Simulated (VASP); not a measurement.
Computed with PBE GGA, VASP's PBE PAW potentials (set 64) (plane waves; VASP).

VASP input:

### POSCAR
```
Eu
1
   -2.2040850000     2.2040850000     2.2040850000
    2.2040850000    -2.2040850000     2.2040850000
    2.2040850000     2.2040850000    -2.2040850000
Eu
1
Direct
  0.0000000000   0.0000000000   0.0000000000
```

KPOINTS:
```
kpoints
0
Gamma
12 12 12
```

**INCAR**
```
SYSTEM = Eu
PREC = Accurate; ENCUT = 300; LREAL = .FALSE.
LASPH = .TRUE.
EDIFF = 1E-6; NELM = 100; ALGO = Normal
LMAXMIX = 6
ISMEAR = 0; SIGMA = 0.272
GGA = PE
ISPIN = 2
ISIF = 2
LWAVE = .FALSE.; LCHARG = .FALSE.; LORBIT = 11
```

POTCAR, in this order: Eu (PBE.64 set). Program: vasp_std. The INCAR's line for the spin-polarised start is left out here.

The run wrote:

**OUTCAR**
```
 ion  position               nearest neighbor table
   1  0.000  0.000  0.000-
  LATTYP: Found a body centered cubic cell.
 ALAT       =     4.4081700000
 Subroutine PRICEL returns:
 Original cell was already a primitive cell.
 Subroutine GETGRP returns: Found 48 space group operations
The static configuration has the point symmetry O_h .
The dynamic configuration has the point symmetry O_h .
The overall configuration has the point symmetry O_h .
 Subroutine INISYM returns: Found 48 space group operations
 Subroutine IBZKPT returns following result:
 Found     72 irreducible k-points:

 Following reciprocal coordinates:
            Coordinates               Weight
  0.000000  0.000000  0.000000      1.000000
  0.083333  0.000000  0.000000     12.000000
  0.166667  0.000000  0.000000     12.000000
  0.250000  0.000000  0.000000     12.000000
  0.333333  0.000000  0.000000     12.000000
  0.416667  0.000000  0.000000     12.000000
  0.500000  0.000000  0.000000      6.000000
  0.083333  0.083333  0.000000     24.000000
  0.166667  0.083333 -0.000000     48.000000
  0.250000  0.083333  0.000000     48.000000
  0.333333  0.083333 -0.000000     48.000000
  0.416667  0.083333  0.000000     48.000000
  0.166667  0.166667  0.000000     24.000000
  0.250000  0.166667  0.000000     48.000000
  0.333333  0.166667 -0.000000     48.000000
  0.416667  0.166667  0.000000     24.000000
  0.250000  0.250000  0.000000     24.000000
  0.333333  0.250000  0.000000     48.000000
  0.333333  0.333333  0.000000      8.000000
  0.083333  0.083333  0.083333      8.000000
  0.166667  0.083333  0.083333     24.000000
  0.250000  0.083333  0.083333     24.000000
  0.333333  0.083333  0.083333     24.000000
  0.416667  0.083333  0.083333     12.000000
 -0.083333  0.083333  0.083333      6.000000
  0.166667  0.166667  0.083333     24.000000
  0.250000  0.166667  0.083333     48.000000
  0.333333  0.166667  0.083333     48.000000
 -0.166667  0.166667  0.083333     24.000000
  0.250000  0.250000  0.083333     24.000000
  0.333333  0.250000  0.083333     24.000000
 -0.250000  0.250000  0.083333     24.000000
 -0.166667  0.250000  0.083333     24.000000
 -0.333333  0.333333  0.083333     24.000000
 -0.250000  0.333333  0.083333     48.000000
 -0.416667  0.416667  0.083333     24.000000
 -0.333333  0.416667  0.083333     48.000000
 -0.250000  0.416667  0.083333     24.000000
  0.500000  0.500000  0.083333     12.000000
 -0.416667  0.500000  0.083333     48.000000
   k-points           NKPTS =     72   k-points in BZ     NKDIM =     72   number of bands    NBANDS=     16
   number of dos      NEDOS =    301   number of ions     NIONS =      1
   total plane-waves  NPLWV =  13824
   dimension x,y,z NGX =    24 NGY =   24 NGZ =   24
   dimension x,y,z NGXF=    48 NGYF=   48 NGZF=   48
   ions per type =               1
   PREC   = accura    normal or accurate (medium, high low for compatibility)
   ISTART =      0    job   : 0-new  1-cont  2-samecut
   ICHARG =      2    charge: 1-file 2-atom 10-const
   ISPIN  =      2    spin polarized calculation?
   LNONCOLLINEAR =      F non collinear calculations
   LSORBIT =      F    spin-orbit coupling
   INIWAV =      1    electr: 0-lowe 1-rand  2-diag
   ENCUT  =  300.0 eV  22.05 Ry    4.70 a.u.   5.39  5.39  5.39*2*pi/ulx,y,z
   NELM   =    100;   NELMIN=  2; NELMDL= -5     # of ELM steps
   EDIFF  = 0.1E-05   stopping-criterion for ELM
   LREAL  =      F    real-space projection
   NLSPLINE    = F    spline interpolate recip. space projectors
   LMAXMIX     =    6 max onsite mixed and CHGCAR
...
```

### OSZICAR
```
       N       E                     dE             d eps       ncg     rms          rms(c)
DAV:   1     0.905714459644E+02    0.90571E+02   -0.53297E+03  4912   0.161E+03
DAV:   2     0.161074289380E+01   -0.88961E+02   -0.82243E+02  6032   0.179E+02
DAV:   3    -0.797469448510E+01   -0.95854E+01   -0.94861E+01  5792   0.660E+01
DAV:   4    -0.905997099900E+01   -0.10853E+01   -0.10839E+01  8504   0.223E+01
DAV:   5    -0.909131734026E+01   -0.31346E-01   -0.31341E-01  6696   0.321E+00    0.296E+01
DAV:   6    -0.124850050263E+02   -0.33937E+01   -0.31030E+00  5840   0.127E+01    0.196E+01
DAV:   7    -0.114744930946E+02    0.10105E+01   -0.10208E+00  7256   0.109E+01    0.111E+01
DAV:   8    -0.114621019628E+02    0.12391E-01   -0.74181E-01  6296   0.112E+01    0.515E+00
DAV:   9    -0.114231578345E+02    0.38944E-01   -0.16460E-01  6872   0.530E+00    0.189E+00
DAV:  10    -0.114084768264E+02    0.14681E-01   -0.19973E-02  7224   0.837E-01    0.917E-01
DAV:  11    -0.114080095059E+02    0.46732E-03   -0.33770E-03  7840   0.582E-01    0.685E-01
DAV:  12    -0.114077170259E+02    0.29248E-03   -0.12877E-03  7400   0.357E-01    0.421E-01
DAV:  13    -0.114076148780E+02    0.10215E-03   -0.47361E-04  7376   0.191E-01    0.692E-02
DAV:  14    -0.114076204756E+02   -0.55975E-05   -0.55388E-05  8616   0.552E-02    0.301E-02
DAV:  15    -0.114076210796E+02   -0.60397E-06   -0.64469E-06  7304   0.209E-02
   1 F= -.11407621E+02 E0= -.11366889E+02  d E =-.814635E-01  mag=     7.3155
```

OUTCAR:
```
------------------------ aborting loop because EDIFF is reached ----------------------------------------
  FORCE on cell =-STRESS in cart. coord.  units (eV):
  Direction    XX          YY          ZZ          XY          YZ          ZX
  --------------------------------------------------------------------------------------
  Total       -0.6145142     -0.6145142     -0.6145142     -0.0000000      0.0000000      0.0000000
  in kB      -22.9878036    -22.9878036    -22.9878036     -0.0000000      0.0000000      0.0000000
  external PRESSURE =     -22.9878036 kB  Pullay stress =       0.0000000 kB
  volume of cell :       42.83
      direct lattice vectors                 reciprocal lattice vectors
    -2.204085000  2.204085000  2.204085000     0.000000000  0.226851505  0.226851505
     2.204085000 -2.204085000  2.204085000     0.226851505  0.000000000  0.226851505
     2.204085000  2.204085000 -2.204085000     0.226851505  0.226851505  0.000000000
 POSITION                                       TOTAL-FORCE (eV/Angst)
 -----------------------------------------------------------------------------------
      0.00000      0.00000      0.00000        -0.000000      0.000000      0.000000
 -----------------------------------------------------------------------------------
    total drift:                                0.000000      0.000000     -0.000000
  FREE ENERGIE OF THE ION-ELECTRON SYSTEM (eV)
  ---------------------------------------------------
  free  energy   TOTEN  =       -11.4076210796 eV

  energy  without entropy=      -11.3261576216  energy(sigma->0) =      -11.36688935

 total charge

# of ion       s       p       d       f       tot
--------------------------------------------------
    1        2.083   5.687   0.301   6.626  14.697

 magnetization (x)

# of ion       s       p       d       f       tot
--------------------------------------------------
    1       -0.004  -0.083   0.139   6.623   6.676
```
(Selected blocks of OUTCAR.)

### OUTCAR
```
 val. band max:        2.0360696351   @ k =   0.5000   0.5000   0.3333

 cond. band min:       2.0449399319   @ k =  -0.3333   0.3333   0.3333


 Fermi energy:         2.0370144858

 spin component 1

 k-point     1 :       0.0000    0.0000    0.0000
  band No.  band energies     occupation
      1     -39.6948      1.00000
      2     -18.2579      1.00000
      3     -18.2579      1.00000
      4     -18.2579      1.00000
      5      -2.3354      1.00000
      6       1.4550      0.99876
      7       1.4550      0.99876
      8       1.4550      0.99876
      9       1.6069      0.98734
     10       1.6069      0.98734
     11       1.6069      0.98734
     12       1.6444      0.97939
     13       3.8022      0.00000
     14       3.8022      0.00000
     15       3.8022      0.00000
     16       5.4940      0.00000

 k-point     2 :       0.0833    0.0000    0.0000
  band No.  band energies     occupation
      1     -39.6926      1.00000
      2     -18.2869      1.00000
      3     -18.2671      1.00000
      4     -18.2578      1.00000
      5      -2.1780      1.00000
      6       1.4556      0.99875
      7       1.4581      0.99869
      8       1.4619      0.99861
      9       1.6021      0.98812
     10       1.6037      0.98787
     11       1.6054      0.98758
     12       1.6333      0.98209
     13       3.6898      0.00000
     14       3.7539      0.00000
     15       3.9751      0.00000
     16       5.3298      0.00000

 k-point     3 :       0.1667    0.0000    0.0000
  band No.  band energies     occupation
      1     -39.6868      1.00000
      2     -18.3661      1.00000
      3     -18.2924      1.00000
      4     -18.2582      1.00000
      5      -1.7301      1.00000
      6       1.4532      0.99880
      7       1.4625      0.99859
      8       1.4774      0.99819
      9       1.5749      0.99186
     10       1.5783      0.99146
     11       1.5955      0.98914
...
```

At this cut-off the stress carries a Pulay error, which pulls relaxed volumes low.  The run starts from a moment of 7 μB, and its one-atom cell allows only ferromagnetic order, whereas europium's real ground state is a spin spiral. Europium is a metal: the small gap between the printed band maximum and minimum comes from the finite k-mesh.

The structure comes from a computed database's Eu entry; how it stands against other phases isn't given here. The cell was not relaxed at this level. The run is one of a series of settings (KPOINTS 12×12×12 Γ-centred mesh against the base run), some of them coarse on purpose.
